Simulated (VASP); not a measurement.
**AlPt9: core-level shifts**

Wanted: the chemical shifts that photoemission would resolve in AlPt9.

Method: PBE; plane waves and PAW (Al, Pt), in the first sound run; inputs show where later runs differ, in VASP 6.6.1.

This is a report of a sequence of runs, with most program output left out.

### 1. The structure

The cell holds 20 atoms: 2 Al and 18 Pt. Cell: a = 5.614 Å, b = 5.614 Å, c = 21.940 Å, α = 90.0°, β = 90.0°, γ = 90.0°. It derives from Pt. Al replaces host atoms (quarter in the top layer, both faces). Regions: layer 1, 4 atoms (3 Pt and 1 Al); layer 2, 4 atoms (4 Pt); layer 3, 4 atoms (4 Pt); other layers, 8 atoms (7 Pt and 1 Al). Vacuum lies along c.

### 2. Relaxation

The free atoms are relaxed first inside the given cell, which is kept (ISIF = 0), since local probes depend on the positions.

INCAR

```
SYSTEM = AlPt9
PREC = Normal
ENCUT = 330
EDIFF = 1E-05
NELM = 100
ISMEAR = 0
SIGMA = 0.1
LREAL = Auto
ALGO = Fast
GGA = PE
NBANDS = 115
LASPH = .TRUE.
LWAVE = .FALSE.
LCHARG = .FALSE.
NCORE = 8
IBRION = 2
NSW = 50
ISIF = 0
EDIFFG = -0.05
```

POSCAR

```
AlPt9
1.0
    5.6144278426      0.0000000000      0.0000000000
    0.0000000000      5.6144278426      0.0000000000
    0.0000000000      0.0000000000     21.9400000000
Al Pt
2 18
Selective dynamics
Direct
    0.0000000000      0.0000000000      0.6809480400  T T T
    0.0000000000      0.0000000000      0.3190519600  T T T
    0.5000000000      0.0000000000      0.6809480400  T T T
    0.0000000000      0.5000000000      0.6809480400  T T T
    0.5000000000      0.5000000000      0.6809480400  T T T
    0.2500000000      0.2500000000      0.5904740200  T T T
    0.7500000000      0.2500000000      0.5904740200  T T T
    0.2500000000      0.7500000000      0.5904740200  T T T
    0.7500000000      0.7500000000      0.5904740200  T T T
    0.0000000000      0.0000000000      0.5000000000  F F F
    0.5000000000      0.0000000000      0.5000000000  F F F
    0.0000000000      0.5000000000      0.5000000000  F F F
    0.5000000000      0.5000000000      0.5000000000  F F F
    0.2500000000      0.2500000000      0.4095259800  T T T
    0.7500000000      0.2500000000      0.4095259800  T T T
    0.2500000000      0.7500000000      0.4095259800  T T T
    0.7500000000      0.7500000000      0.4095259800  T T T
    0.5000000000      0.0000000000      0.3190519600  T T T
    0.0000000000      0.5000000000      0.3190519600  T T T
    0.5000000000      0.5000000000      0.3190519600  T T T
```

KPOINTS

```
Automatic mesh
0
Gamma
3 3 1
0 0 0
```

PAW data sets: Al and Pt (PBE family, release 64).

Run with:

```console
> mpirun -np 8 vasp_std
```

The job ended after 1.9 min (8 MPI ranks of AMD EPYC 7R43, shared host; peak memory 0.88 GiB).

The run keeps the 16 symmetry operations of its start, so it cannot find a distortion of lower symmetry.

The steps of the relaxation:

```
step  energy less that of the first step (eV)  largest force (eV/Å)
   1                                   0.0000                0.6957
   2                                  -0.1497                0.5523
   3                                  -0.1766                0.3613
   4                                  -0.1792                0.4101
   5                                  -0.2023                0.3439
   6                                  -0.2373                0.1676
   7                                  -0.2493                0.0957
   8                                  -0.2497                0.0627
   9                                  -0.2497                0.0735
  10                                  -0.2512                0.0433
```

The atoms that moved most (Å):

```
atom     dx     dy      dz  length
 Al1  0.000  0.000  -0.197   0.197
 Al2  0.000  0.000   0.197   0.197
 Pt3  0.000  0.000  -0.046   0.046
 Pt4  0.000  0.000  -0.046   0.046
Pt19  0.000  0.000   0.046   0.046
Pt18  0.000  0.000   0.046   0.046
 Pt9  0.009  0.009   0.015   0.020
Pt17  0.009  0.009  -0.015   0.020
```

The relaxed structure:

```cif
data_structure
_symmetry_space_group_name_H-M 'P 1'
_symmetry_Int_Tables_number 1
_cell_length_a 5.6144
_cell_length_b 5.6144
_cell_length_c 21.9400
_cell_angle_alpha 90.000
_cell_angle_beta 90.000
_cell_angle_gamma 90.000
_cell_volume 691.59
loop_
_atom_site_label
_atom_site_type_symbol
_atom_site_fract_x
_atom_site_fract_y
_atom_site_fract_z
_atom_site_occupancy
Al1 Al 0.00000 0.00000 0.67197 1
Al2 Al 0.00000 0.00000 0.32803 1
Pt3 Pt 0.50000 0.00000 0.67887 1
Pt4 Pt 0.00000 0.50000 0.67887 1
Pt5 Pt 0.50000 0.50000 0.68014 1
Pt6 Pt 0.24837 0.24837 0.59117 1
Pt7 Pt 0.75163 0.24837 0.59117 1
Pt8 Pt 0.24837 0.75163 0.59117 1
Pt9 Pt 0.75163 0.75163 0.59117 1
Pt10 Pt 0.00000 0.00000 0.50000 1
Pt11 Pt 0.50000 0.00000 0.50000 1
Pt12 Pt 0.00000 0.50000 0.50000 1
Pt13 Pt 0.50000 0.50000 0.50000 1
Pt14 Pt 0.24837 0.24837 0.40883 1
Pt15 Pt 0.75163 0.24837 0.40883 1
Pt16 Pt 0.24837 0.75163 0.40883 1
Pt17 Pt 0.75163 0.75163 0.40883 1
Pt18 Pt 0.50000 0.00000 0.32113 1
Pt19 Pt 0.00000 0.50000 0.32113 1
Pt20 Pt 0.50000 0.50000 0.31986 1
```

Numbers from this step:

* free energy (TOTEN): -115.0816 eV
* energy at zero smearing: -114.9699 eV
* Fermi energy: 1.671 eV

The forces on the free atoms are under 0.05 eV/Å.

### 3. Initial state

The cell without a hole gives, with ICORELEVEL = 1, the Kohn-Sham core levels of the initial state.

INCAR

```
SYSTEM = AlPt9
PREC = Normal
ENCUT = 330
EDIFF = 1E-05
NELM = 120
ISMEAR = 0
SIGMA = 0.1
LREAL = Auto
ALGO = Fast
GGA = PE
NBANDS = 115
LASPH = .TRUE.
LORBIT = 11
LWAVE = .FALSE.
LCHARG = .FALSE.
KPAR = 2
NCORE = 4
ICORELEVEL = 1
ISIF = 0
LVHAR = .TRUE.
```

POSCAR

```
AlPt9
1.0
    5.6144278426      0.0000000000      0.0000000000
    0.0000000000      5.6144278426      0.0000000000
    0.0000000000      0.0000000000     21.9400000000
Al Pt
2 18
Direct
    0.0000000000      0.0000000000      0.6719733413
    0.0000000000      0.0000000000      0.3280266587
    0.5000000000      0.0000000000      0.6788713787
    0.0000000000      0.5000000000      0.6788713787
    0.5000000000      0.5000000000      0.6801440406
    0.2483699261      0.2483699261      0.5911670287
    0.7516300739      0.2483699261      0.5911670287
    0.2483699261      0.7516300739      0.5911670287
    0.7516300739      0.7516300739      0.5911670287
    0.0000000000      0.0000000000      0.5000000000
    0.5000000000      0.0000000000      0.5000000000
    0.0000000000      0.5000000000      0.5000000000
    0.5000000000      0.5000000000      0.5000000000
    0.2483699261      0.2483699261      0.4088329713
    0.7516300739      0.2483699261      0.4088329713
    0.2483699261      0.7516300739      0.4088329713
    0.7516300739      0.7516300739      0.4088329713
    0.5000000000      0.0000000000      0.3211286213
    0.0000000000      0.5000000000      0.3211286213
    0.5000000000      0.5000000000      0.3198559594
```

KPOINTS

```
Automatic mesh
0
Gamma
4 4 1
0 0 0
```

Run with:

```console
> mpirun -np 8 vasp_std
```

Run time: 54 s. Hardware: 8 MPI ranks; peak memory 1.4 GiB.

These are scalar-relativistic Kohn-Sham levels of the ground state, with no core hole, so they are not binding energies.

This step gave:

```yaml
free_energy_toten: -114.5102 eV
energy_at_zero_smearing: -114.4077 eV
fermi_energy: 1.673 eV
```

The two shallowest core shells; atoms whose shallowest level rounds to another's at 0.01 eV are left out. Core levels, by row:

```
atom  shell  level below the Fermi level (eV)
 Al1     2s                             103.5
 Al1     2p                             64.93
 Pt3     4f                             66.28
 Pt3     5p                             51.91
 Pt5     4f                              66.3
 Pt5     5p                             51.88
 Pt6     4f                             67.03
 Pt6     5p                              52.6
Pt10     4f                             67.19
Pt10     5p                             52.72
Pt13     4f                              66.5
Pt13     5p                             52.15
```

### 4. Core hole, atom Pt5

This step: final-state core hole with the electron kept at the Fermi level, PBE; plane waves and PAW (Pt, Al, Pt) (VASP 6.6.1).

System of this step: AlPt9. The cell holds 20 atoms: 18 Pt and 2 Al. Its edges and angles: a = 5.614 Å, b = 5.614 Å, c = 21.940 Å, α = 90.0°, β = 90.0°, γ = 90.0°. It derives from Pt. Al replaces host atoms (quarter in the top layer, both faces). Vacuum lies along c.

A core electron of Pt5 (4f) is moved to the Fermi level; this atom comes first in POSCAR as a species of its own.

INCAR, as its differences from that of step 3:

```diff
@@ -12,3 +12,2 @@
 LASPH = .TRUE.
-LORBIT = 11
 LWAVE = .FALSE.
@@ -17,4 +16,7 @@
 NCORE = 4
-ICORELEVEL = 1
+ICORELEVEL = 2
+CLNT = 1
+CLN = 4
+CLL = 3
+CLZ = 1
 ISIF = 0
-LVHAR = .TRUE.
```

POSCAR, as its differences from that of step 3:

```diff
@@ -5,5 +5,6 @@
     0.0000000000      0.0000000000     21.9400000000
-Al Pt
-2 18
+Pt Al Pt
+1 2 17
 Direct
+    0.5000000000      0.5000000000      0.6801440406
     0.0000000000      0.0000000000      0.6719733413
@@ -12,3 +13,2 @@
     0.0000000000      0.5000000000      0.6788713787
-    0.5000000000      0.5000000000      0.6801440406
     0.2483699261      0.2483699261      0.5911670287
```

KPOINTS is that of step 3.

PAW data sets: Pt, Al and Pt (PBE family, release 64).

Run with:

```console
> mpirun -np 8 vasp_std
```

Run time: 58 s. Hardware: 8 MPI ranks; peak memory 1.4 GiB; 7.6 min of CPU time.

This run has no spin polarisation.

Numbers from this step:

```yaml
free_energy_toten: -235.5453 eV
energy_at_zero_smearing: -235.4557 eV
fermi_energy: 1.686 eV
```

This is the reference for holes on Pt.

### 5. Core hole, atom Pt4

The same hole on the next atom.

INCAR is that of step 4.

POSCAR, as its differences from that of step 4:

```diff
@@ -8,3 +8,3 @@
 Direct
-    0.5000000000      0.5000000000      0.6801440406
+    0.0000000000      0.5000000000      0.6788713787
     0.0000000000      0.0000000000      0.6719733413
@@ -12,3 +12,3 @@
     0.5000000000      0.0000000000      0.6788713787
-    0.0000000000      0.5000000000      0.6788713787
+    0.5000000000      0.5000000000      0.6801440406
     0.2483699261      0.2483699261      0.5911670287
```

KPOINTS is that of step 4.

Run with:

```console
> mpirun -np 8 vasp_std
```

Wall time 92 s (8 MPI ranks); peak memory 1.4 GiB; 12 min of CPU time.

Against the hole on Pt5 the energy differs by +0.17 eV.

### 6. Core hole, atom Pt6

INCAR is that of step 5.

POSCAR, as its differences from that of step 5:

```diff
@@ -8,3 +8,3 @@
 Direct
-    0.0000000000      0.5000000000      0.6788713787
+    0.2483699261      0.2483699261      0.5911670287
     0.0000000000      0.0000000000      0.6719733413
@@ -12,4 +12,4 @@
     0.5000000000      0.0000000000      0.6788713787
+    0.0000000000      0.5000000000      0.6788713787
     0.5000000000      0.5000000000      0.6801440406
-    0.2483699261      0.2483699261      0.5911670287
     0.7516300739      0.2483699261      0.5911670287
```

KPOINTS is that of step 5.

Run with:

```console
> mpirun -np 8 vasp_std
```

The job ended after 76 s (8 MPI ranks; peak memory 1.4 GiB; 10 min of CPU time).

Against the hole on Pt5 the energy differs by +0.72 eV.

### 7. Summary

This step: core-level shifts, PBE; plane waves and PAW (VASP 6.6.1).

Derived from the runs above.

A positive shift is a higher binding energy. Cost is wall time times ranks on a shared host. Core-level shifts:

```
atom   region  shell  Kohn-Sham level below the Fermi level (eV)  initial-state shift (eV)  final-state shift (eV)  shifts are from  cost (core minutes)
 Pt5  layer 1     4f                                        66.3                         0                       0              Pt5                 7.73
 Pt4  layer 1     4f                                       66.28                   -0.0181                   0.172              Pt5                12.27
 Pt6  layer 2     4f                                       67.03                    0.7229                   0.723              Pt5                10.13
```

### 8. Results

- Pt4 4f (layer 1), from Pt5: initial state -0.02 eV, final state +0.17 eV
- Pt6 4f (layer 2), from Pt5: initial state +0.72 eV, final state +0.72 eV

Against Pt5, Pt4 is shifted by -0.02 eV in the initial state and by +0.17 eV with the hole; against Pt5, Pt6 is shifted by +0.72 eV in the initial state and by +0.72 eV with the hole (energies extrapolated to zero smearing). Only these atoms were given a hole, so other sites aren't ranked. The difference of the two pictures holds the screening of the hole, but also the cell's limits: holes repeat 5.6 Å apart, and the electron from the core stays in the cell. Cell size, mesh and smearing weren't varied between the hole runs, and no dipole correction was applied to the slab. On their mesh the free atoms carry forces of up to 0.13 eV/Å, since the relaxation used another. The other core electrons are frozen, spin-orbit splitting and multiplets are absent, and only shifts between atoms of one element are meaningful. Not tabulated here, as repeats of values shown or as unfit to read for their mesh, reference level or band range: core levels (core hole).

[Lines on the potential files, build, host, timing and source positions are cut from VASP's logs without a mark.]

[Logs are printed without paths, hosts, clocks, repeated set-up lines and the standing remarks that a program may print on its own settings, such as how far it seeks lower states.]

[Hosts, paths, dates, database ids (printed as entryN), source tags and the programs' standing remarks are cut or masked in the printed files.]
